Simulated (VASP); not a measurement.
**Which face does Re expose?**

How do surface energy, work function and relaxation of Re depend on the face?

Program: VASP 6.6.1. Level of theory: PBE; plane waves and PAW (Re). Results are calculated unless marked as measured.

## Step 1: Set-up

Symmetry: P6_3/mmc, No. 194, hexagonal system. Conventional cell: a = 2.760 Å, b = 2.760 Å, c = 4.457 Å, α = 90.00°, β = 90.00°, γ = 120.00°. Nearest to Re lie 12 Re at 2.74 to 2.76 Å.

As a file:

```xyz
2
Lattice="2.7600 0.0000 0.0000 -1.3800 2.3902 0.0000 0.0000 0.0000 4.4574" Properties=species:S:1:pos:R:3 pbc="T T T"
Re    0.0000    0.0000    0.0000
Re    0.0000    1.5935    2.2287
```

## Step 2: The bulk reference, job relaxation, k-mesh 16×16×9

The bulk crystal is relaxed first, so that the slabs are cut at this functional's lattice.

Input file INCAR:

```
SYSTEM = Re
PREC = Accurate
ENCUT = 420
EDIFF = 1E-06
NELM = 120
ISMEAR = 1
SIGMA = 0.15
LREAL = .FALSE.
ALGO = Normal
GGA = PE
NBANDS = 13
LASPH = .TRUE.
LORBIT = 11
LWAVE = .FALSE.
LCHARG = .FALSE.
KPAR = 4
IBRION = 2
NSW = 30
ISIF = 3
EDIFFG = -0.01
POTIM = 0.4
```

Input file POSCAR:

```
Re
1.0
    2.7600000000      0.0000000000      0.0000000000
   -1.3800000000      2.3902301144      0.0000000000
    0.0000000000      0.0000000000      4.4574000000
Re
2
Direct
    0.0000000000      0.0000000000      0.0000000000
    0.3333333333      0.6666666667      0.5000000000
```

Input file KPOINTS:

```
Automatic mesh
0
Gamma
16 16 9
0 0 0
```

The projector-augmented-wave data sets are Re (PBE family, release 64).

The run is started by

```bash
$ mpirun -np 4 vasp_std
```

What it wrote:

```text
[banner, memory and clock lines left out]
running    4 mpi-ranks, on    1 nodes
 distrk:  each k-point on    1 cores,    4 groups
 distr:  one band on    1 cores,    1 groups

 POSCAR found type information on POSCAR Re
 POSCAR found :  1 types and       2 ions
 LDA part: xc-table for (Slater+PW92), standard interpolation
 POSCAR, INCAR and KPOINTS ok, starting setup
 FFT: planning ... GRIDC
 FFT: planning ... GRID_SOFT
 FFT: planning ... GRID
 WAVECAR not read
 entering main loop
       N       E                     dE             d eps       ncg     rms          rms(c)
DAV:   1     0.171553790191E+02    0.17155E+02   -0.62931E+03  7770   0.121E+03
DAV:   2    -0.249331589003E+02   -0.42089E+02   -0.37365E+02  6416   0.267E+02
DAV:   3    -0.262220442620E+02   -0.12889E+01   -0.11958E+01  6817   0.548E+01
DAV:   4    -0.262387611024E+02   -0.16717E-01   -0.16571E-01  6313   0.386E+00
DAV:   5    -0.262390298122E+02   -0.26871E-03   -0.26867E-03  6590   0.831E-01    0.429E+01
DAV:   6    -0.252081839566E+02    0.10308E+01   -0.85350E-01  6779   0.262E+01    0.176E+01
DAV:   7    -0.248552855309E+02    0.35290E+00   -0.59993E-01  6889   0.213E+01    0.644E-01
DAV:   8    -0.248425395908E+02    0.12746E-01   -0.89859E-03  7122   0.109E+00    0.204E-01
DAV:   9    -0.248418276773E+02    0.71191E-03   -0.42385E-04  7297   0.236E-01    0.401E-02
DAV:  10    -0.248418431509E+02   -0.15474E-04   -0.42340E-05  6409   0.486E-02    0.999E-03
DAV:  11    -0.248418447626E+02   -0.16117E-05   -0.23565E-07  3850   0.231E-02    0.358E-03
DAV:  12    -0.248418440824E+02    0.68023E-06   -0.25260E-07  3466   0.111E-02
   1 F= -.24841844E+02 E0= -.24841917E+02  d E =-.248418E+02
 curvature:   0.00 expect dE= 0.000E+00 dE for cont linesearch  0.000E+00
 trial: gam= 0.00000 g(F)=  0.899E-50 g(S)=  0.693E-01 ort = 0.000E+00 (trialstep = 0.100E+01)
 search vector abs. value=  0.693E-01
 bond charge predicted
       N       E                     dE             d eps       ncg     rms          rms(c)
DAV:   1    -0.248864578332E+02   -0.44613E-01   -0.11482E+01  4596   0.166E+02    0.987E+00
DAV:   2    -0.247975059671E+02    0.88952E-01   -0.14192E-01  6595   0.123E+01    0.358E+00
DAV:   3    -0.247748425557E+02    0.22663E-01   -0.52605E-02  6412   0.718E+00    0.430E-01
DAV:   4    -0.247752713774E+02   -0.42882E-03   -0.88797E-04  6659   0.278E-01    0.882E-02
DAV:   5    -0.247753913933E+02   -0.12002E-03   -0.27208E-04  7494   0.450E-01    0.377E-02
DAV:   6    -0.247754111632E+02   -0.19770E-04   -0.12651E-05  6566   0.954E-02    0.909E-03
DAV:   7    -0.247754117515E+02   -0.58831E-06   -0.97590E-07  3095   0.312E-02
   2 F= -.24775412E+02 E0= -.24775674E+02  d E =0.664323E-01
[...]
3 F= -.24850184E+02 E0= -.24850313E+02  d E =-.834029E-02
 curvature:  -0.13 expect dE=-0.306E-05 dE for cont linesearch -0.225E-05
 ZBRENT: interpolating
 opt :   0.2431  next Energy=   -24.850186 (dE=-0.834E-02)
 bond charge predicted
       N       E                     dE             d eps       ncg     rms          rms(c)
DAV:   1    -0.248501883050E+02   -0.40454E-05   -0.33456E-04  4153   0.953E-01    0.524E-02
DAV:   2    -0.248501867257E+02    0.15793E-05   -0.22503E-06  3798   0.637E-02    0.160E-02
DAV:   3    -0.248501865330E+02    0.19270E-06   -0.64924E-07  2700   0.314E-02
   4 F= -.24850187E+02 E0= -.24850315E+02  d E =-.834245E-02
 curvature:  -0.12 expect dE=-0.107E-05 dE for cont linesearch -0.280E-06
 trial: gam= 0.00000 g(F)=  0.516E-50 g(S)=  0.875E-05 ort =-0.399E-03 (trialstep = 0.849E+00)
 search vector abs. value=  0.875E-05
 reached required accuracy - stopping structural energy minimisation
```

Wall time 31 s (4 MPI ranks of AMD EPYC 7R43, shared host); peak memory 0.52 GiB; 2 min of CPU time.

The logs omit lines about the potential files and the build; timing stands in the text.

From OUTCAR (step 2):

```text
ion  position               nearest neighbor table
   1  0.000  0.000  0.000-   2 2.74   2 2.74   2 2.74   2 2.74   2 2.74   2 2.74
   2  0.333  0.667  0.500-   1 2.74   1 2.74   1 2.74   1 2.74   1 2.74   1 2.74

  LATTYP: Found a hexagonal cell.
 ALAT       =     2.7600000000
 C/A-ratio  =     1.6150000000

 Subroutine GETGRP returns: Found 24 space group operations
 (whereof 12 operations were pure point group operations)

The static configuration has the point symmetry D_3h.
 The point group associated with its full space group is D_6h.

 Found    150 irreducible k-points:

   k-points           NKPTS =    150   k-points in BZ     NKDIM =    150   number of bands    NBANDS=     13

   dimension x,y,z NGX =    18 NGY =   18 NGZ =   30
   dimension x,y,z NGXF=    36 NGYF=   36 NGZF=   60

   ENCUT  =  420.0 eV  30.87 Ry    5.56 a.u.   4.61  4.61  7.45*2*pi/ulx,y,z

   NELECT =      14.0000    total number of electrons

 k-points in reciprocal lattice and weights: Automatic mesh
   0.00000000  0.00000000  0.00000000       0.000
   0.06250000  0.00000000  0.00000000       0.003
   0.12500000  0.00000000  0.00000000       0.003
   0.18750000  0.00000000  0.00000000       0.003
   0.25000000  0.00000000  0.00000000       0.003
   0.31250000  0.00000000  0.00000000       0.003
   0.37500000  0.00000000  0.00000000       0.003
   0.43750000  0.00000000  0.00000000       0.003
   0.50000000  0.00000000  0.00000000       0.001
[...]
0.37500000  0.25000000  0.44444444       0.005
   0.31250000  0.31250000  0.44444444       0.005

 average (electrostatic) potential at core
       1 -39.3451       2 -39.3451

 E-fermi :   7.6908

 k-point     1 :       0.0000    0.0000    0.0000
  band No.  band energies     occupation
    ...
      3       6.1584      2.00000
      4       6.1656      2.00000
      5       6.1656      2.00000
      6       6.9815      2.00000
      7       6.9815      2.00000
      8       7.8929     -0.06702
      9       7.8929     -0.06702
     10       8.2895     -0.00000
     11      11.0001      0.00000
     12      11.0001      0.00000
    ...

 k-point     2 :       0.0625    0.0000    0.0000
  band No.  band energies     occupation
    ...
      4       6.3094      2.00000
      5       6.5168      2.00000
      6       6.8700      2.00000
      7       7.1173      2.00000
      8       7.5420      2.04856
      9       7.7715      0.21972
     10       7.9476     -0.03603
     11      11.0818      0.00000
     12      11.7032      0.00000
     13      17.5145      0.00000

 k-point     3 :       0.1250    0.0000    0.0000
  band No.  band energies     occupation
    ...
      6       6.7345      2.00000
      7       6.9720      2.00000
      8       7.4616      2.05275
      9       7.5172      2.06940
     10       7.6916      0.99131
     11      11.2772      0.00000
     12      13.0713      0.00000
     13      17.4467      0.00000

  Total       -0.0138835     -0.0138835      0.0082272      0.0000000      0.0000000     -0.0000000
  in kB       -0.7449202     -0.7449202      0.4414299      0.0000000      0.0000000     -0.0000000
  external PRESSURE =      -0.3494702 kB  Pullay stress =       0.0000000 kB

  energy-cutoff  :      420.00
  volume of cell :       29.86
      direct lattice vectors                 reciprocal lattice vectors
     2.773959073 -0.000000000  0.000000000     0.360495585  0.208132223  0.000000000
    -1.386979537  2.402319026 -0.000000000     0.000000000  0.416264447  0.000000000
     0.000000000 -0.000000000  4.480947222    -0.000000000  0.000000000  0.223167101

 POSITION                                       TOTAL-FORCE (eV/Angst)
 -----------------------------------------------------------------------------------
     -0.00000      0.00000     -0.00000        -0.000000      0.000000     -0.000000
     -0.00000      1.60155      2.24047         0.000000     -0.000000      0.000000
 -----------------------------------------------------------------------------------
    total drift:                                0.000000     -0.000000     -0.000000

  FREE ENERGIE OF THE ION-ELECTRON SYSTEM (eV)
  ---------------------------------------------------
  free  energy   TOTEN  =       -24.8501865330 eV

  energy  without entropy=      -24.8505716824  energy(sigma->0) =      -24.85031492

 reached required accuracy - stopping structural energy minimisation

 total charge
# of ion       s       p       d       tot
------------------------------------------
    1        0.619   0.664   4.817   6.100
    2        0.619   0.664   4.817   6.100
--------------------------------------------------
tot          1.239   1.327   9.634  12.200

[... 3 further parts left out ...]
```

CONTCAR:

```
Re
   1.00000000000000
     2.7739590732878714   -0.0000000000000000    0.0000000000000000
    -1.3869795366439357    2.4023190264799021   -0.0000000000000000
     0.0000000000000000   -0.0000000000000000    4.4809472221281226
  Re
     2
Direct
     0.0000000000000000    0.0000000000000000    0.0000000000000000
     0.3333333332999970    0.6666666667000030    0.5000000000000000
```

The data set Re keeps the semicore shell frozen, which is cheaper and a little less accurate. The run keeps the 24 symmetry operations of its start, so it cannot find a distortion of lower symmetry.

Step by step:

```csv
step,energy less that of the first step (eV),largest force (eV/Å),pressure (GPa),volume (Å³)
1,0.0000,0.0000,5.96,29.41
2,0.0664,0.0000,-15.82,31.31
3,-0.0083,0.0000,-0.09,29.87
4,-0.0083,0.0000,-0.03,29.86
```

```csv
"conventional cell, symmetrised",before,after,change
a (Å),2.760,2.774,+0.5 %
b (Å),2.760,2.774,+0.5 %
c (Å),4.457,4.481,+0.5 %
volume (Å³/atom),14.70,14.93,+1.5 %
```

The relaxed structure:

```cif
data_structure
_symmetry_space_group_name_H-M 'P 1'
_symmetry_Int_Tables_number 1
_cell_length_a 2.7740
_cell_length_b 2.7740
_cell_length_c 4.4809
_cell_angle_alpha 90.000
_cell_angle_beta 90.000
_cell_angle_gamma 120.000
_cell_volume 29.86
loop_
_atom_site_label
_atom_site_type_symbol
_atom_site_fract_x
_atom_site_fract_y
_atom_site_fract_z
_atom_site_occupancy
Re1 Re 0.00000 0.00000 0.00000 1
Re2 Re 0.33333 0.66667 0.50000 1
```

This step gave:

| Quantity | Value |
| --- | --- |
| electronic cycles | 29 |
| electrons | 14 |
| free energy (TOTEN) | -24.85 eV |
| energy at zero smearing | -24.85 eV |
| Fermi energy | 7.691 eV |
| metallic | yes |

The run ended after 4 ionic steps, 0.008 eV below its first step, once forces and stress met EDIFFG = -0.01.

Energy at zero smearing: -24.85031 eV.

## Step 3: The bulk reference, job self-consistent run, k-mesh 19×19×11

Input file INCAR:

```
SYSTEM = Re
PREC = Normal
ENCUT = 320
EDIFF = 1E-06
NELM = 120
ISMEAR = 1
SIGMA = 0.15
LREAL = .FALSE.
ALGO = Fast
GGA = PE
NBANDS = 13
LASPH = .TRUE.
LORBIT = 11
LWAVE = .FALSE.
LCHARG = .FALSE.
KPAR = 4
```

Input file POSCAR:

```
Re
1.0
    2.7739590733      0.0000000000      0.0000000000
   -1.3869795366      2.4023190265      0.0000000000
    0.0000000000      0.0000000000      4.4809472221
Re
2
Direct
    0.0000000000      0.0000000000      0.0000000000
    0.3333333333      0.6666666667      0.5000000000
```

Input file KPOINTS:

```
Automatic mesh
0
Gamma
19 19 11
0 0 0
```

The run is started by

```bash
$ mpirun -np 4 vasp_std
```

What it wrote:

```text
[... set-up lines as in an earlier step ...]
 entering main loop
       N       E                     dE             d eps       ncg     rms          rms(c)
DAV:   1     0.726668207358E+01    0.72667E+01   -0.54593E+03 12480   0.110E+03
DAV:   2    -0.254736475724E+02   -0.32740E+02   -0.29387E+02 10098   0.225E+02
DAV:   3    -0.262666205434E+02   -0.79297E+00   -0.75689E+00 10710   0.403E+01
DAV:   4    -0.262758565816E+02   -0.92360E-02   -0.92125E-02  9533   0.304E+00
DAV:   5    -0.262760247858E+02   -0.16820E-03   -0.16815E-03 10279   0.612E-01    0.424E+01
RMM:   6    -0.251307888229E+02    0.11452E+01   -0.22241E-01  6555   0.226E+01    0.160E+01
RMM:   7    -0.248223780115E+02    0.30841E+00   -0.26631E+00  9389   0.236E+01    0.167E+00
RMM:   8    -0.248252297090E+02   -0.28517E-02   -0.13124E-01  8483   0.680E+00    0.911E-01
RMM:   9    -0.248295052350E+02   -0.42755E-02   -0.83721E-02  9649   0.216E+00    0.261E-01
RMM:  10    -0.248274390443E+02    0.20662E-02   -0.19120E-03  7097   0.212E+00    0.487E-01
RMM:  11    -0.248277624141E+02   -0.32337E-03   -0.49894E-03  9598   0.724E-01    0.211E-02
RMM:  12    -0.248277778076E+02   -0.15394E-04   -0.33327E-04  8926   0.258E-01    0.227E-02
RMM:  13    -0.248277841037E+02   -0.62961E-05   -0.96133E-05  9527   0.791E-02    0.642E-03
RMM:  14    -0.248277829570E+02    0.11468E-05   -0.90835E-06  7166   0.332E-02    0.126E-02
RMM:  15    -0.248277825022E+02    0.45474E-06   -0.11040E-06  5559   0.408E-02
   1 F= -.24827783E+02 E0= -.24827979E+02  d E =0.590865E-03
```

The job ended after 11 s (4 MPI ranks; peak memory 0.42 GiB).

Parts of OUTCAR (step 3):

```text
  LATTYP: Found a hexagonal cell.
 ALAT       =     2.7739590733
 C/A-ratio  =     1.6153616920

 Found    240 irreducible k-points:

   k-points           NKPTS =    240   k-points in BZ     NKDIM =    240   number of bands    NBANDS=     13

   dimension x,y,z NGX =    12 NGY =   12 NGZ =   20
   dimension x,y,z NGXF=    24 NGYF=   24 NGZF=   40

   ENCUT  =  320.0 eV  23.52 Ry    4.85 a.u.   4.05  4.05  6.54*2*pi/ulx,y,z

   NELECT =      14.0000    total number of electrons

 E-fermi :   7.7049

 k-point     1 :       0.0000    0.0000    0.0000
  band No.  band energies     occupation
    ...
      3       6.1569      2.00000
      4       6.1668      2.00000
      5       6.1668      2.00000
      6       6.9818      2.00000
      7       6.9818      2.00000
      8       7.8897     -0.07090
      9       7.8897     -0.07090
     10       8.2890     -0.00000
     11      10.9937      0.00000
     12      10.9937      0.00000
    ...

 k-point     2 :       0.0526    0.0000    0.0000
  band No.  band energies     occupation
    ...
      4       6.2676      2.00000
      5       6.4612      2.00000
      6       6.9010      2.00000
      7       7.0788      2.00000
      8       7.6655      1.42830
      9       7.8025      0.11709
     10       7.9961     -0.01924
     11      11.0527      0.00000
     12      11.5179      0.00000
     13      17.5143      0.00000

  Total       -0.3001602     -0.3001602     -0.3098943     -0.0000000      0.0000000      0.0000000
  in kB      -16.1050884    -16.1050884    -16.6273707     -0.0000000      0.0000000      0.0000000
  external PRESSURE =     -16.2791825 kB  Pullay stress =       0.0000000 kB

  energy-cutoff  :      320.00
  volume of cell :       29.86
      direct lattice vectors                 reciprocal lattice vectors
     2.773959073  0.000000000  0.000000000     0.360495585  0.208132223  0.000000000
    -1.386979537  2.402319026  0.000000000     0.000000000  0.416264447  0.000000000
     0.000000000  0.000000000  4.480947222     0.000000000  0.000000000  0.223167101

 POSITION                                       TOTAL-FORCE (eV/Angst)
 -----------------------------------------------------------------------------------
      0.00000      0.00000      0.00000        -0.000000      0.000000      0.000000
     -0.00000      1.60155      2.24047         0.000000      0.000000      0.000000
 -----------------------------------------------------------------------------------
    total drift:                                0.000000     -0.000000     -0.000000

  FREE ENERGIE OF THE ION-ELECTRON SYSTEM (eV)
  ---------------------------------------------------
  free  energy   TOTEN  =       -24.8277825022 eV

  energy  without entropy=      -24.8283733669  energy(sigma->0) =      -24.82797946

 total charge
# of ion       s       p       d       tot
------------------------------------------
    1        0.620   0.662   4.825   6.107
    2        0.620   0.662   4.825   6.107
--------------------------------------------------
tot          1.239   1.324   9.651  12.214

[... 2 parts as in an earlier step ...]

[... 7 further parts left out ...]
```

Numbers from this step:

* electronic cycles: 15
* free energy (TOTEN): -24.83 eV
* energy at zero smearing: -24.83 eV
* Fermi energy: 7.705 eV

Energy at zero smearing: -24.82798 eV.

The run ends at a pressure of -1.63 GPa.

[end of part 1 of 5]

[Lines on the potential files, build, host, timing and source positions are cut from VASP's logs without a mark.]

[Logs are printed without paths, hosts, clocks, repeated set-up lines and the standing remarks that a program may print on its own settings, such as how far it seeks lower states.]

[Hosts, paths, dates, database ids (printed as entryN), source tags and the programs' standing remarks are cut or masked in the printed files.]

[Runs that stopped without an error message from VASP are left out.]

[In band tables of VASP the shares of atoms and orbitals are scaled to a sum of 1 inside the atoms' spheres.]
